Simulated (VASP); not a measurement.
OSZICAR of a VASP run on SrS (rock salt):

OSZICAR:
```
       N       E                     dE             d eps       ncg     rms          rms(c)
DAV:   1     0.629940500573E+02    0.62994E+02   -0.65843E+03  1136   0.982E+02
DAV:   2    -0.691582386583E+01   -0.69910E+02   -0.65067E+02  1480   0.197E+02
DAV:   3    -0.103116607960E+02   -0.33958E+01   -0.33777E+01  1512   0.418E+01
DAV:   4    -0.104488088019E+02   -0.13715E+00   -0.13704E+00  1732   0.759E+00
DAV:   5    -0.104505143867E+02   -0.17056E-02   -0.17055E-02  1520   0.837E-01    0.160E+01
DAV:   6    -0.100495059122E+02    0.40101E+00   -0.92489E-01  1348   0.507E+00    0.110E+01
DAV:   7    -0.100548004461E+02   -0.52945E-02   -0.34806E-01  1704   0.362E+00    0.369E+00
DAV:   8    -0.100555987881E+02   -0.79834E-03   -0.49696E-02  1340   0.134E+00    0.611E-01
DAV:   9    -0.100555096698E+02    0.89118E-04   -0.23538E-03  1484   0.337E-01    0.212E-01
DAV:  10    -0.100560722007E+02   -0.56253E-03   -0.57856E-04  1348   0.174E-01    0.395E-02
DAV:  11    -0.100561093353E+02   -0.37135E-04   -0.61752E-05  1428   0.563E-02    0.186E-02
DAV:  12    -0.100561171251E+02   -0.77898E-05   -0.12665E-05  1364   0.283E-02    0.196E-02
DAV:  13    -0.100561173278E+02   -0.20272E-06   -0.67064E-07  1176   0.538E-03
   1 F= -.10056117E+02 E0= -.10056117E+02  d E =-.340422E-20
```

Question: Which electronic solver shows in the log?

Answer: It is blocked Davidson (ALGO = Normal, or the opening steps of other solvers). The INCAR had ALGO = Normal.

Question: Can the final energy be trusted as converged?

Answer: Self-consistency was reached. It stopped with EDIFF = 1E-6, NELM = 100 (PBE GGA, plane waves, VASP's PBE PAW potentials (set 64)).

The compound is SrS in the rock salt structure. The cell was not relaxed at this level. The run is one of a series of settings (KGAMMA = .TRUE., KSPACING = 0.2, KPOINTS file removed against the base run), some of them coarse on purpose.
